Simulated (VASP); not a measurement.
OSZICAR of a VASP run on MnF2 (rutile):

OSZICAR:
```
       N       E                     dE             d eps       ncg     rms          rms(c)
DAV:   1     0.733680218328E+03    0.73368E+03   -0.31546E+04  3120   0.191E+03
DAV:   2     0.474997985302E+02   -0.68618E+03   -0.66182E+03  3384   0.553E+02
DAV:   3    -0.270811219392E+02   -0.74581E+02   -0.73969E+02  3512   0.188E+02
DAV:   4    -0.291222255635E+02   -0.20411E+01   -0.20282E+01  3584   0.308E+01
DAV:   5    -0.291599666880E+02   -0.37741E-01   -0.37727E-01  3352   0.460E+00    0.210E+01
DAV:   6    -0.250345094718E+02    0.41255E+01   -0.27483E+01  3688   0.374E+01    0.149E+01
DAV:   7    -0.251560625278E+02   -0.12155E+00   -0.18937E+00  3280   0.106E+01    0.101E+01
DAV:   8    -0.249858175885E+02    0.17024E+00   -0.43835E-01  3216   0.601E+00    0.336E+00
DAV:   9    -0.251561842501E+02   -0.17037E+00   -0.91759E-02  3904   0.334E+00    0.895E-01
DAV:  10    -0.251589468184E+02   -0.27626E-02   -0.19618E-02  3168   0.892E-01    0.174E-01
DAV:  11    -0.251591367872E+02   -0.18997E-03   -0.65697E-04  3560   0.231E-01    0.644E-02
DAV:  12    -0.251593136070E+02   -0.17682E-03   -0.89248E-05  3408   0.753E-02    0.514E-02
DAV:  13    -0.251593368828E+02   -0.23276E-04   -0.23042E-05  3320   0.357E-02    0.129E-02
DAV:  14    -0.251593446726E+02   -0.77899E-05   -0.69158E-06  3368   0.225E-02    0.279E-03
DAV:  15    -0.251593459902E+02   -0.13176E-05   -0.45148E-07  3112   0.470E-03    0.146E-03
DAV:  16    -0.251593462666E+02   -0.27640E-06   -0.78610E-08  2240   0.204E-03    0.732E-04
DAV:  17    -0.251593462942E+02   -0.27610E-07   -0.95243E-09  1728   0.806E-04
   1 F= -.25159346E+02 E0= -.25159346E+02  d E =-.251593E+02  mag=     0.0000
       N       E                     dE             d eps       ncg     rms          rms(c)
DAV:   1    -0.251593712153E+02   -0.24949E-04   -0.13222E-02  3104   0.807E-01    0.365E-02
DAV:   2    -0.251593860724E+02   -0.14857E-04   -0.29517E-04  3168   0.114E-01    0.218E-02
DAV:   3    -0.251593820874E+02    0.39851E-05   -0.42240E-06  4024   0.182E-02    0.116E-02
DAV:   4    -0.251593812483E+02    0.83912E-06   -0.17513E-06  3608   0.104E-02    0.404E-03
DAV:   5    -0.251593812430E+02    0.52205E-08   -0.21695E-07  2600   0.333E-03
   2 F= -.25159381E+02 E0= -.25159381E+02  d E =-.349488E-04  mag=     0.0000
```

Q: Which electronic solver shows in the log?

A: It is blocked Davidson (ALGO = Normal, or the opening steps of other solvers). The INCAR had ALGO = Normal.

Q: How was spin treated?

A: Collinear spin (ISPIN = 2): the summary line carries one mag value, 0.00 μB in the cell. The run is antiferromagnetic, not non-magnetic: the two Mn atoms carry opposite moments of about 4.5 μB, which cancel.

Q: Can the final energy be trusted as converged?

A: The calculation finished and met its thresholds. It stopped with EDIFF = 1E-7, NELM = 100, NSW = 30 and EDIFFG = -0.01 after 2 ionic steps (optB88-vdW, plane waves, VASP's PBE PAW potentials (set 64)).

The compound is MnF2 in the rutile structure. This run relaxes the atoms and the cell's shape at fixed volume (ISIF = 4). Symmetry was kept, so distortions that lower it aren't found.
